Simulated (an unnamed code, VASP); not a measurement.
# Ga (dimer Ga chain): VASP beside the unnamed code, part 2 of 2

One calculation is typed for both programs; each brings its own data sets. How far apart do they land? The structure shown is the start of the unnamed-code relaxation below; VASP solves that cell, so the two are compared at the walk's first step.

VASP 6.6.1 and the unnamed code.

So far. Step 7 (Differences): The forces differ by 30 meV/Å r.m.s., which is 1.0 % of the r.m.s. force of 2.896 eV/Å (both taken over all components). Moments aren't recorded for both runs of this pair, so they may hold unlike magnetic states.

## 8. The unnamed code: relaxation, LDA

Level of this step: the unnamed code beside VASP: Kohn-Sham DFT, plane waves, LDA (unnamed code).

The two programs are compared at the cell with which this relaxation starts, whose forces are those of its first step.

The structure compared here is the start of the unnamed-code relaxation; VASP solves that cell, so the two are compared at the walk's first step.

Contents of input.yaml:

```yaml
crystal:
  lattice:
    - [7.5, 0.0, 0.0]
    - [0.0, 7.5, 0.0]
    - [0.0, 0.0, 4.636]
  atoms:
    - { symbol: Ga, position: [0.5, 0.5, 0.0], spin: 0.5 }
    - { symbol: Ga, position: [0.5, 0.5, 0.45], spin: 0.5 }
magnetization:
  spin_polarized: true
kpoints:
  mp_grid: { grid: [1, 1, 18] }
scf:
  occupations: { method: fermi_dirac, width: 0.05 }
hamiltonian:
  xc: lda
relax:
  cell: { fix: [a, b, alpha, beta, gamma] }
  max_steps: 60
```

On the command line:

```console
> dft run input.yaml --threads 4 --pin off --max-ram 8192MiB --backend cpu --events-out ev --progress --plain --runs-dir out
```

Numbers of over 12 decimals in the logs are rounded to 6 here.

The log of the run:

```text
[...]
Crystal: 2 atoms, lattice volume = 260.775 Å³
Basis set: ecut = 420 eV, 5111 PW (Γ)
Bands: 18, of which v1, the nominal top of the filled ones, is band 13 counted from 1 (12 counted from 0)
Symmetry: 16 space group operations
[...]
k-points: 10 of 18
[...]
Starting moments: Σ|m| = 1 μB on 2 of 2 sites
[...]
0.000000       0.186476       0.000000
        0.000000       0.000000       0.000475
  P = ⅓ Tr σ = 0.1245 GPa (1.245 kbar)
--- Relaxed structure (4 steps of the walk, 4 accepted, 1 SCFs on fresh bases) ---
[...]
cell:  # Å, volume = 251.4925 Å³
    - [7.5, 0.0, 0.0]
    - [0.0, 7.5, 0.0]
    - [0.0, 0.0, 4.470977]
  atoms:
    - { symbol: Ga, position: [0.5, 0.5, -0.025012] }
    - { symbol: Ga, position: [0.5, 0.5, 0.475012] }
[key lines of the parts left out:]
SCF converged after 5 iterations
Magnetization: -0.0000 μB (13.0000 up, 13.0000 down)
Free energy (F): -7410.665635 eV
Fermi energy:    -2.355394 eV
```

Wall time 6.8 s (4 threads of Arm Neoverse V2, shared host).

## 9. VASP: single point, LDA, start cell

The same cell, functional (in two slightly different forms), mesh and smearing now go to VASP, with its own data sets.

Contents of INCAR:

```
SYSTEM = Ga
PREC = Accurate
ENCUT = 400
EDIFF = 1E-06
NELM = 200
ISMEAR = -1
SIGMA = 0.05
LREAL = .FALSE.
ALGO = Normal
GGA = CA
NBANDS = 20
ISPIN = 2
MAGMOM = -0 -0
LORBIT = 11
LWAVE = .FALSE.
LCHARG = .FALSE.
ISIF = 2
LASPH = .TRUE.
GGA_COMPAT = .FALSE.
KPAR = 2
```

Contents of POSCAR:

```
Ga
1.0
    7.5000000000      0.0000000000      0.0000000000
    0.0000000000      7.5000000000      0.0000000000
    0.0000000000      0.0000000000      4.6360000000
Ga
2
Direct
    0.5000000000      0.5000000000      0.0000000000
    0.5000000000      0.5000000000      0.4500000000
```

Contents of KPOINTS:

```
Automatic mesh
0
Gamma
1 1 18
0 0 0
```

The projector-augmented-wave data sets are Ga_d (LDA family, release 64).

On the command line:

```console
> mpirun -np 2 vasp_std
```

The log of the run:

```text
[banner, memory and clock lines left out]
running    2 mpi-ranks, on    1 nodes
[...]
LDA part: xc-table for (Slater(with rela. corr.)+CA(PZ))
 , standard interpolation
 POSCAR, INCAR and KPOINTS ok, starting setup
[...]
entering main loop
       N       E                     dE             d eps       ncg     rms          rms(c)
DAV:   1     0.113546165286E+03    0.11355E+03   -0.10871E+04   864   0.976E+02
DAV:   2     0.480064369700E+01   -0.10875E+03   -0.10684E+03   956   0.225E+02
DAV:   3    -0.333236924229E+01   -0.81330E+01   -0.80886E+01   932   0.732E+01
DAV:   4    -0.356825707348E+01   -0.23589E+00   -0.23562E+00   976   0.139E+01
[...]
DAV:  15    -0.334680440028E+01   -0.18640E-04   -0.55942E-06   728   0.120E-02    0.249E-03
DAV:  16    -0.334681370660E+01   -0.93063E-05   -0.19467E-06   640   0.628E-03    0.624E-04
DAV:  17    -0.334681414871E+01   -0.44212E-06   -0.23047E-07   624   0.266E-03
   1 F= -.33468141E+01 E0= -.33357454E+01  d E =-.221374E-01  mag=     0.0000
```

Parts of OUTCAR (step 9):

```text
  Total        0.1737817      0.1737817      1.8261158      0.0000000      0.0000000      0.0000000
  in kB        1.0676983      1.0676983     11.2194857      0.0000000      0.0000000      0.0000000
  external PRESSURE =       4.4516275 kB  Pullay stress =       0.0000000 kB

 POSITION                                       TOTAL-FORCE (eV/Angst)
 -----------------------------------------------------------------------------------
      3.75000      3.75000      0.00000         0.000000      0.000000     -4.689936
      3.75000      3.75000      2.08620         0.000000     -0.000000      4.689936
 -----------------------------------------------------------------------------------
    total drift:                               -0.000000     -0.000000     -0.000000

  FREE ENERGIE OF THE ION-ELECTRON SYSTEM (eV)
  ---------------------------------------------------
  free  energy   TOTEN  =        -3.3468141487 eV

  energy  without entropy=       -3.3246767087  energy(sigma->0) =       -3.33574543

 magnetization (x)
# of ion       s       p       d       tot
------------------------------------------
    1        0.000   0.000   0.000   0.000
    2        0.000   0.000   0.000   0.000
--------------------------------------------------
tot          0.000   0.000   0.000   0.000

[... 2 parts as in an earlier step ...]

[... 1 further part left out ...]
[key lines of the parts left out:]
E-fermi :  -3.0014
```

## 10. Differences

What differs besides the data sets and the points named for the pairs above, as far as they apply: the two LDA forms differ slightly; VASP's log shows a relativistic correction to its local exchange, the unnamed code's none. Total energies have different zeros and are not compared.

Forces (eV/Å; atoms numbered as in POSCAR):

```csv
atom,"unnamed code x, y, z","VASP x, y, z"
Ga1,"0.000, 0.000, -4.585","0.000, 0.000, -4.690"
Ga2,"0.000, 0.000, 4.585","0.000, 0.000, 4.690"
```

The forces differ by 61 meV/Å r.m.s., which is 2.2 % of the r.m.s. force of 2.708 eV/Å (both taken over all components). Moments aren't recorded for both runs of this pair, so they may hold unlike magnetic states.

## 11. Results

| Item | Value |
| --- | --- |
| r.m.s. force difference (single point, PBE, start cell, pair 1) | 1.0 % of the r.m.s. force |
| r.m.s. force difference (single point, PBE, start cell, pair 2) | 1.0 % of the r.m.s. force |
| r.m.s. force difference (single point, LDA, start cell) | 2.2 % of the r.m.s. force |

What this shows: The r.m.s. force difference is 2.2 % of the r.m.s. force (single point, LDA, start cell), within the 3 % picked in this series as the mark of a large difference. Pairs 1 and 2 hold one cell, so they aren't independent. 7 further pairs of this series are not shown here. Such differences can come from data sets, numerical settings and the points named under the comparisons, not from the functional's error against experiment.

[Lines on the potential files, build, host, timing and source positions are cut from VASP's logs without a mark.]

[Logs are printed without paths, hosts, clocks, repeated set-up lines and the standing remarks that a program may print on its own settings, such as how far it seeks lower states.]

[Hosts, paths, dates, database ids (printed as entryN), source tags and the programs' standing remarks are cut or masked in the printed files.]

[VASP runs that did not converge can be left out without a line of their own.]
